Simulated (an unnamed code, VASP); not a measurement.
# SnTe (honeycomb SnTe monolayer) in two plane-wave programs

Wanted: the spread between two codes on one cell, functional and k mesh. The cell is taken from a series of runs on this material, whose earlier steps may have relaxed, scaled, displaced or heated it; both programs get it as it stands.

Method: plane waves, with VASP 6.6.1 beside it; PBE with D3(BJ), in the unnamed code.

**1. The starting structure**

The cell holds 2 atoms: 1 Te and 1 Sn. Its edges and angles: a = 4.118 Å, b = 4.118 Å, c = 19.710 Å, α = 90.0°, β = 90.0°, γ = 120.0°. Vacuum lies along c.

Coordinates:

```cif
data_structure
_symmetry_space_group_name_H-M 'P 1'
_symmetry_Int_Tables_number 1
_cell_length_a 4.1179
_cell_length_b 4.1179
_cell_length_c 19.7096
_cell_angle_alpha 90.000
_cell_angle_beta 90.000
_cell_angle_gamma 120.000
_cell_volume 289.45
loop_
_atom_site_label
_atom_site_type_symbol
_atom_site_fract_x
_atom_site_fract_y
_atom_site_fract_z
_atom_site_occupancy
Te1 Te 0.66667 0.33333 0.45663 1
Sn2 Sn 0.33333 0.66667 0.54337 1
```

**2. VASP: single point, PBE with D3(BJ)**

A single point takes one fixed geometry, so differences don't come from the geometry; what else differs is listed under the comparison.

Lines of VASP's logs that name or quote its potential files are left out.

Contents of INCAR:

```
SYSTEM = SnTe
PREC = Accurate
ENCUT = 400
EDIFF = 1E-06
NELM = 120
ISMEAR = -1
SIGMA = 0.02585
LREAL = .FALSE.
ALGO = Normal
GGA = PE
IVDW = 12
NBANDS = 16
LORBIT = 11
LWAVE = .FALSE.
LCHARG = .FALSE.
ISIF = 2
LDIPOL = .TRUE.
IDIPOL = 3
DIPOL = 0.5 0.5 0.5
LVHAR = .TRUE.
LASPH = .TRUE.
GGA_COMPAT = .FALSE.
EFERMI = MIDGAP
NELMDL = -8
```

Contents of POSCAR:

```
SnTe
1.0
    4.1179492036      0.0000000000      0.0000000000
   -2.0589746018      3.5662486218      0.0000000000
    0.0000000000      0.0000000000     19.7096094668
Te Sn
1 1
Direct
    0.6666666667      0.3333333333      0.4566300522
    0.3333333334      0.6666666666      0.5433699478
```

Contents of KPOINTS:

```
Automatic mesh
0
Gamma
12 12 1
0 0 0
```

PAW data sets: Te and Sn_d (PBE family, release 64).

Command:

```sh
$ mpirun -np 1 vasp_std
```

Numbers of over 12 decimals in the logs are rounded to 6 here.

The log of the run:

```text
[banner, memory and clock lines left out]
running    1 mpi-ranks, on    1 nodes
 distrk:  each k-point on    1 cores,    1 groups
 distr:  one band on    1 cores,    1 groups

 POSCAR found type information on POSCAR TeSn
 POSCAR found :  2 types and       2 ions
 LDA part: xc-table for (Slater+PW92), standard interpolation
 POSCAR, INCAR and KPOINTS ok, starting setup
 FFT: planning ... GRIDC
 FFT: planning ... GRID_SOFT
 FFT: planning ... GRID
 WAVECAR not read
 entering main loop
       N       E                     dE             d eps       ncg     rms          rms(c)
DAV:   1     0.935565430868E+02    0.93557E+02   -0.76107E+03   760   0.764E+02
DAV:   2     0.616996411681E+00   -0.92940E+02   -0.91403E+02   752   0.193E+02
DAV:   3    -0.716443759701E+01   -0.77814E+01   -0.77668E+01   816   0.640E+01
DAV:   4    -0.739676829250E+01   -0.23233E+00   -0.23231E+00   896   0.125E+01
DAV:   5    -0.740014198474E+01   -0.33737E-02   -0.33737E-02   960   0.134E+00
DAV:   6    -0.740023328996E+01   -0.91305E-04   -0.91305E-04   952   0.145E-01
DAV:   7    -0.740023625621E+01   -0.29663E-05   -0.29662E-05   976   0.271E-02
DAV:   8    -0.740023634910E+01   -0.92889E-07   -0.92840E-07   744   0.408E-03    0.469E+00
DAV:   9    -0.732064787000E+01    0.79588E-01   -0.34743E-01   840   0.280E+00    0.313E+00
DAV:  10    -0.731155204234E+01    0.90958E-02   -0.12578E-01   704   0.182E+00    0.625E-01
DAV:  11    -0.730916985207E+01    0.23822E-02   -0.16390E-02   784   0.639E-01    0.307E-01
DAV:  12    -0.730868777044E+01    0.48208E-03   -0.28980E-03   840   0.281E-01    0.991E-02
DAV:  13    -0.730867368483E+01    0.14086E-04   -0.27333E-04   808   0.102E-01    0.370E-02
DAV:  14    -0.730861778973E+01    0.55895E-04   -0.15048E-04   808   0.495E-02    0.289E-02
[...]
DAV:  18    -0.730887290191E+01   -0.10414E-03   -0.12446E-05   672   0.144E-02    0.368E-03
DAV:  19    -0.730888500815E+01   -0.12106E-04   -0.52377E-07   640   0.379E-03    0.221E-03
DAV:  20    -0.730889824680E+01   -0.13239E-04   -0.77694E-07   544   0.428E-03    0.203E-03
DAV:  21    -0.730890320864E+01   -0.49618E-05   -0.58697E-07   560   0.251E-03    0.152E-03
DAV:  22    -0.730890457653E+01   -0.13679E-05   -0.12941E-07   608   0.313E-03    0.501E-04
DAV:  23    -0.730890764852E+01   -0.30720E-05   -0.89577E-08   592   0.120E-03    0.612E-04
DAV:  24    -0.730890945858E+01   -0.18101E-05   -0.63754E-08   568   0.988E-04    0.807E-04
DAV:  25    -0.730891013929E+01   -0.68070E-06   -0.25724E-08   544   0.512E-04
   1 F= -.77479305E+01 E0= -.77479305E+01  d E =-.155444E-15
```

Hardware: 1 MPI rank of AMD EPYC 9R45 (Zen 5), shared host.

From OUTCAR (step 2):

```text
ion  position               nearest neighbor table
   1  0.667  0.333  0.457-   2 2.93   2 2.93   2 2.93
   2  0.333  0.667  0.543-   1 2.93   1 2.93   1 2.93

  LATTYP: Found a hexagonal cell.
 ALAT       =     4.1179492036
 C/A-ratio  =     4.7862682351

 Subroutine GETGRP returns: Found  6 space group operations
 (whereof  6 operations were pure point group operations)

The static configuration has the point symmetry C_3v.

 Found     19 irreducible k-points:

   k-points           NKPTS =     19   k-points in BZ     NKDIM =     19   number of bands    NBANDS=     16

   dimension x,y,z NGX =    28 NGY =   28 NGZ =  140
   dimension x,y,z NGXF=    56 NGYF=   56 NGZF=  280

   ENCUT  =  400.0 eV  29.40 Ry    5.42 a.u.   6.72  6.72 32.14*2*pi/ulx,y,z

   NELECT =      20.0000    total number of electrons

 k-points in reciprocal lattice and weights: Automatic mesh
   0.00000000  0.00000000  0.00000000       0.007
   0.08333333  0.00000000  0.00000000       0.042
   0.16666667  0.00000000  0.00000000       0.042
   0.25000000  0.00000000  0.00000000       0.042
   0.33333333  0.00000000  0.00000000       0.042
   0.41666667  0.00000000  0.00000000       0.042
   0.50000000  0.00000000  0.00000000       0.021
   0.08333333  0.08333333  0.00000000       0.042
   0.16666667  0.08333333  0.00000000       0.083
[...]
0.33333333  0.25000000  0.00000000       0.083
   0.33333333  0.33333333  0.00000000       0.014

 dipolmoment           0.000000      0.000000     -0.039916 electrons x Angstroem

 average (electrostatic) potential at core
       1 -96.3934       2-109.1015

 E-fermi :  -1.8810

 k-point     1 :       0.0000    0.0000    0.0000
  band No.  band energies     occupation
    ...
      6     -14.1071      2.00000
      7      -8.4607      2.00000
      8      -3.2365      2.00000
      9      -2.7633      2.00000
     10      -2.7633      2.00000
     11      -0.5954      0.00000
     12       0.9818      0.00000
     13       0.9818      0.00000
     14       1.8258      0.00000
     15       2.1799      0.00000
    ...

 k-point     2 :       0.0833    0.0000    0.0000
  band No.  band energies     occupation
    ...
      6     -14.0467      2.00000
      7      -8.4423      2.00000
      8      -3.3986      2.00000
      9      -3.1023      2.00000
     10      -2.8825      2.00000
     11      -0.2480      0.00000
     12       0.7913      0.00000
     13       1.0807      0.00000
     14       1.9307      0.00000
     15       2.2731      0.00000
    ...

 k-point     3 :       0.1667    0.0000    0.0000
  band No.  band energies     occupation
    ...
      6     -13.8713      2.00000
      7      -8.4128      2.00000
      8      -4.2702      2.00000
      9      -3.1689      2.00000
     10      -3.0866      2.00000
     11      -0.3554      0.00000
     12       0.9542      0.00000
     13       1.2679      0.00000
     14       2.2045      0.00000
     15       2.5023      0.00000
    ...

 Edisp (eV)   -0.43902

  Total      -0.00911    -0.00911     0.03178     0.00000     0.00000     0.00000
  in kB      -0.05043    -0.05043     0.17592     0.00000     0.00000     0.00000
  external pressure =        0.03 kB  Pullay stress =        0.00 kB

  energy-cutoff  :      400.00
  volume of cell :      289.45
      direct lattice vectors                 reciprocal lattice vectors
     4.117949204  0.000000000  0.000000000     0.242839324  0.140203349  0.000000000
    -2.058974602  3.566248622  0.000000000     0.000000000  0.280406698  0.000000000
     0.000000000  0.000000000 19.709609467     0.000000000  0.000000000  0.050736672

 POSITION                                       TOTAL-FORCE (eV/Angst)
 -----------------------------------------------------------------------------------
      2.05897      1.18875      9.00000         0.000000     -0.000000     -0.030477
      0.00000      2.37750     10.70961        -0.000000      0.000000      0.030477
 -----------------------------------------------------------------------------------
    total drift:                               -0.000001      0.000000      0.000178

  FREE ENERGIE OF THE ION-ELECTRON SYSTEM (eV)
  ---------------------------------------------------
  free  energy   TOTEN  =        -7.7479304953 eV

  energy  without entropy=       -7.7479304953  energy(sigma->0) =       -7.74793050

 vacuum level on the upper side and lower side of the slab         2.145         2.637

 total charge
# of ion       s       p       d       tot
------------------------------------------
    1        1.390   1.962   0.025   3.376
    2        1.316   0.865   9.968  12.149
--------------------------------------------------
tot          2.706   2.827   9.992  15.525

[... 3 further parts left out ...]
```

**3. The unnamed code: single point, PBE with D3(BJ)**

The unnamed code runs on its default PAW (the set named soft_2) files.

The same cell, functional, mesh and smearing now go to the unnamed code, which takes its cutoff from its data sets.

Contents of input.yaml:

```yaml
crystal:
  lattice:
    - [4.1179492036, 0.0, 0.0]
    - [-2.0589746018, 3.5662486218, 0.0]
    - [0.0, 0.0, 19.7096094668]
  atoms:
    - { symbol: Te, position: [0.6666666667, 0.3333333333, 0.4566300522] }
    - { symbol: Sn, position: [0.3333333333, 0.6666666667, 0.5433699478] }
kpoints:
  mp_grid: { grid: [12, 12, 1] }
  band_path:
    path: [[0, 0, 0], [0.5, 0, 0], [0.33333333, 0.33333333, 0], [0, 0, 0]]
    npoints: 16
hamiltonian:
  xc: pbe
  dispersion: d3bj
scf:
  occupations: { method: fermi_dirac, width: 0.02585 }
  convergence: { dr2_threshold: 1.0e-10 }
efield:
  axis: 3
  dipole_correction: true
  ramp_position: 0.97
  ramp_width: 0.06
  amplitude: 0
output:
  dos: { projected: true, e_range: [-6, 5] }
  write_potential: true
  write_density: true
  volumetric_format: npy
  elf: true
```

Command:

```sh
$ dft run input.yaml --threads 2 --pin off --max-ram 3072MiB --backend cpu --events-out ev --progress --plain --runs-dir out
```

The log of the run:

```text
Engine: dft, aarch64-unknown-linux-gnu
Pseudopotentials: kind: paw
Pseudopotential: Te, paw, valence charge 16, recommended cutoff 420 eV (normal), Te.paw
Pseudopotential: Sn, paw, valence charge 14, recommended cutoff 420 eV (normal), Sn.paw
Functional definition: PBE
  parameter kappa = 0.804
  parameter beta = 0.066725
  exchange = pbe_x(kappa = kappa, mu = beta*pi^2/3)
  correlation = pbe_c(beta = beta)
Crystal: 2 atoms, lattice volume = 289.448 Å³
Basis set: ecut = 420 eV, 5621 PW (Γ)
Bands: 19, of which v1, the nominal top of the filled ones, is band 15 counted from 1 (14 counted from 0)
Symmetry: 6 space group operations
Space group: P3m1 (ITA 156), of the structure as read, at distance tolerance 6.6e-5 Å
k-points: 19 of 144 (time reversal used)
Non-local potential: Te, projectors of the file, l = 0: 2, l = 1: 2, l = 2: 2, l = 3: 2
Non-local potential: Sn, projectors of the file, l = 0: 2, l = 1: 2, l = 2: 2, l = 3: 2
PAW form: soft (Blöchl's): semilocal exchange-correlation on the pseudo side does not see the compensation charge
PAW one-centre angular grid: Te, 590 points (default); XC on 64 Gauss nodes
PAW one-centre angular grid: Sn, 590 points (default); XC on 64 Gauss nodes
Initial density: superposition of atomic densities (neutral atoms: chi_scale 0, normalization atom), corrected by the library's trained network
Initial wavefunctions: pseudopotential atomic-orbital guess
Functional: x = pbe(κ = 0.804, μ = 0.219515), c = pbe(β = 0.066725)
SCF iter   1: F=—  HF=-13004.936167 eV  |F-HF|=—  |Δ(HF+E_count)|=         —  Δρ=8.79e-4  dr2=5.40e-3  ethr=1.77e-3  p=0.033 e·Å  D=2.07e-2 V/Å  ΔV_dip=-0.41 eV  dr2_dipole=5.41e-5  V_vac-E_F(+/−)=3.89/4.30 eV  ⟨swp⟩=8.6  Hψ=2254  notcnv=0
efield: sawtooth ramp at fractional position 0.9700 (set: `efield.ramp_position`, or a place that a band, a saddle search or an elastic batch's reference lends), width 0.0600; the density the first Hamiltonian is built on has a dipole p = 0.033 e·Å; the dipole correction subtracts the counter field D = 2.07e-2 V/Å, which shifts the + side's vacuum level by -0.41 eV against the − side's; the planar-averaged density in the ramp window peaks in size at 9.0e-6 e/Å³
preconditioner: auto → Resta (q_TF=auto, 1.870 Å⁻¹)  ε∞=1.7  [insulator: Δε(μ)=1.750 eV  Ē_g=7.976 eV  σ=0.026 eV  W_gap=1.00  n_scr=28 (ndim 8)  ℏωp=6.9 eV  f_vac=0.704  D(μ)=0.00/eV (n_scr^D=0)  ε∞_Penn≈1.7  vacuum switching on, ρ_ref=4.6e-3 e/Å³]
SCF iter   2: F=—  HF=-13004.936801 eV  |F-HF|=—  |Δ(HF+E_count)|=   6.34e-4  Δρ=4.75e-4  dr2=1.07e-3  ethr=1.80e-5  p=0.038 e·Å  D=2.37e-2 V/Å  ΔV_dip=-0.47 eV  dr2_dipole=1.14e-5  V_vac-E_F(+/−)=3.96/4.43 eV  ⟨swp⟩=2.8  Hψ=873  notcnv=0
SCF iter   3: F=—  HF=-13004.937754 eV  |F-HF|=—  |Δ(HF+E_count)|=   9.53e-4  Δρ=2.17e-4  dr2=5.30e-4  ethr=3.55e-6  p=0.037 e·Å  D=2.28e-2 V/Å  ΔV_dip=-0.45 eV  dr2_dipole=1.03e-4  V_vac-E_F(+/−)=4.01/4.46 eV  ⟨swp⟩=3.8  Hψ=746  notcnv=0
SCF iter   4: F=—  HF=-13004.938328 eV  |F-HF|=—  |Δ(HF+E_count)|=   5.73e-4  Δρ=2.07e-4  dr2=1.07e-3  ethr=1.77e-6  p=0.042 e·Å  D=2.65e-2 V/Å  ΔV_dip=-0.52 eV  dr2_dipole=2.30e-4  V_vac-E_F(+/−)=3.99/4.51 eV  ⟨swp⟩=3.8  Hψ=688  notcnv=0
SCF iter   5: F=—  HF=-13004.938243 eV  |F-HF|=—  |Δ(HF+E_count)|=   8.46e-5  Δρ=8.78e-5  dr2=1.65e-4  ethr=1.77e-6  p=0.041 e·Å  D=2.55e-2 V/Å  ΔV_dip=-0.50 eV  dr2_dipole=3.32e-5  V_vac-E_F(+/−)=4.01/4.51 eV  ⟨swp⟩=1.6  Hψ=417  notcnv=0
SCF iter   6: F=—  HF=-13004.938238 eV  |F-HF|=—  |Δ(HF+E_count)|=   5.25e-6  Δρ=2.33e-5  dr2=9.65e-6  ethr=5.52e-7  p=0.040 e·Å  D=2.51e-2 V/Å  ΔV_dip=-0.49 eV  dr2_dipole=1.87e-6  V_vac-E_F(+/−)=4.02/4.52 eV  ⟨swp⟩=1.6  Hψ=408  notcnv=0
SCF iter   7: F=—  HF=-13004.938239 eV  |F-HF|=—  |Δ(HF+E_count)|=   9.77e-7  Δρ=3.08e-6  dr2=1.02e-7  ethr=3.22e-8  p=0.040 e·Å  D=2.50e-2 V/Å  ΔV_dip=-0.49 eV  dr2_dipole=1.71e-8  V_vac-E_F(+/−)=4.03/4.52 eV  ⟨swp⟩=2.0  Hψ=393  notcnv=0
SCF iter   8: F=—  HF=-13004.938253 eV  |F-HF|=—  |Δ(HF+E_count)|=   1.45e-5  Δρ=5.54e-7  dr2=1.48e-9  ethr=3.42e-10  p=0.040 e·Å  D=2.49e-2 V/Å  ΔV_dip=-0.49 eV  dr2_dipole=2.65e-10  V_vac-E_F(+/−)=4.03/4.52 eV  ⟨swp⟩=3.0  Hψ=584  notcnv=0
SCF iter   9: F=—  HF=-13004.938253 eV  |F-HF|=—  |Δ(HF+E_count)|=  7.22e-10  Δρ=1.84e-7  dr2=2.52e-10  ethr=4.95e-12  p=0.040 e·Å  D=2.49e-2 V/Å  ΔV_dip=-0.49 eV  dr2_dipole=1.85e-11  V_vac-E_F(+/−)=4.03/4.52 eV  ⟨swp⟩=2.1  Hψ=571  notcnv=0
SCF iter  10: F=-13004.938253 eV  HF=-13004.938253 eV  |F-HF|=1.82e-12  |Δ(HF+E_count)|=  1.82e-12  Δρ=4.34e-8  dr2=8.16e-12  ethr=1.00e-12  p=0.040 e·Å  D=2.49e-2 V/Å  ΔV_dip=-0.49 eV  dr2_dipole=4.07e-16  V_vac-E_F(+/−)=4.03/4.52 eV  ⟨swp⟩=5.0  Hψ=1128  notcnv=0
SCF 1 converged in 10 iterations: F = -13004.938253 eV  dr2 = 8.16e-12
  greatest PAW one-centre occupation: 0.998 electrons in one spin orbital (limit 2), on the Te atom at site 0 (counted from 0), in its partial waves of l = 2
NSCF: frozen V_eff on 49 k-points
efield: sawtooth ramp at fractional position 0.9700 (kept from the solve that this one continues, or follows in the run), width 0.0600; the density the first Hamiltonian is built on has a dipole p = 0.040 e·Å; the dipole correction subtracts the counter field D = 2.49e-2 V/Å, which shifts the + side's vacuum level by -0.49 eV against the − side's; the planar-averaged density in the ramp window peaks in size at 2.4e-6 e/Å³
WARN: The output density's exchange-correlation potential varies sharply where the density is thin. Do not read a vacuum level from v_tot or v_xc, or from such a field of the output density. On a cell that repeats whose density bears no net charge and no dipole along the vacuum's axis use v_es (v_loc + v_h of the components); under efield.dipole_correction with no amplitude use v_es + v_field, which holds any externa [...]
SCF converged after 10 iterations
Free energy (F): -13004.938253 eV
Harris-Foulkes:  -13004.938253 eV  (|F-HF|=1.82e-12)
Internal energy: -13004.938253 eV  (E = F + TS)
E sigma→0 (E₀):  -13004.938253 eV
Fermi energy:    -1.292960 eV
Dipole field:    D = 0.024936 V/Å  (p = 0.039887 e·Å, saw-weighted, corrected)
Work function:   Φ+ = 4.0258 eV   Φ− = 4.5173 eV
Levels:          The Fermi level and band energies are counted from a zero that moves with the ramp; work functions are not
--- Per-component energies (eV) ---
  E_band       = -672.946065
  E_kinetic    = 365.463642
  E_local      = -14720.785264  (includes V_loc(G=0)·N_el)
  E_nonlocal   = -342.788010
  E_hartree    = 7478.257515
  E_xc         = -506.375366
  E_vxc        = -199.155351  (∫ρ·V_xc dr)
  E_paw        = -8796.773308  (= ΣΔE_a)
  E_vpaw       = -732.239649  (= ΣTr[D̂ρ^β])
  E_aug_tail   = -0.000182  (compensation charges beyond the density's cutoff)
  E_efield     = 0.000497  (sawtooth field / dipole correction)
  E_vefield    = 0.043625  (∫n·V_field dr)
  E_ewald      = 3518.501294
  E_disp       = -0.439072  (pairwise vdW)
  E_smearing   = -0.000000  (= −TS)
  E_closure    = -0.000000  (closes the sum)
  Σ components = -13004.938253   (vs F -13004.938253, Δ=0.00e0)
--- Band table (eV; the first three rows and the last of 19) ---
  k-point 0: bands = [... 11 lower, -7.8783, -2.6519, -2.1614, -2.1614, 0.0262, 1.5849, 1.5849, 2.4065]
  k-point 1: bands = [... 11 lower, -7.8594, -2.7980, -2.5142, -2.2804, 0.3685, 1.3931, 1.6823, 2.5116]
  k-point 2: bands = [... 11 lower, -7.8277, -3.6639, -2.5661, -2.5046, 0.2512, 1.5571, 1.8661, 2.7869]
  k-point 18: bands = [... 11 lower, -8.4656, -5.2345, -4.0492, -3.2408, -0.3171, 1.4302, 2.0055, 4.8099]
```

Run time: 16 s. Hardware: 2 threads of Arm Neoverse V1, shared host; peak memory 0.5 GiB.

**4. Side by side**

Known differences besides the potentials themselves: the data sets hold 30 valence electrons in the unnamed code (on its default PAW (the set named soft_2) files) and 20 in VASP; the cutoff is 420 eV in the unnamed code and 400 eV in VASP. Total energies have different zeros and are not compared.

Both answers:

| quantity | unnamed code | VASP | difference |
| --- | --- | --- | --- |
| gap on the k mesh (eV) | 1.765 | 1.765 | +0.001 |

A gap on the mesh is an upper bound, since the band edges may lie between its points. Where the cell holds vacuum, a pressure given here is an average over it and none of the material.

**5. What came out**

| Item | Value |
| --- | --- |
| difference in gap on the k mesh (single point, PBE with D3(BJ)) | 5.6e-4 eV |

What this shows: The difference in gap on the k mesh is 5.6e-4 eV (single point, PBE with D3(BJ)), within the 0.08 eV picked in this series as the mark of a large difference. The data sets hold unlike numbers of valence electrons (30 in the unnamed code and 20 in VASP), so part of the differences may come from the potentials. How closely two codes agree says nothing of how well the functional describes the real material.

[Lines on the potential files, build, host, timing and source positions are cut from VASP's logs without a mark.]

[Logs are printed without paths, hosts, clocks, repeated set-up lines and the standing remarks that a program may print on its own settings, such as how far it seeks lower states.]

[Hosts, paths, dates, database ids (printed as entryN), source tags and the programs' standing remarks are cut or masked in the printed files.]

[VASP runs that did not converge can be left out without a line of their own.]
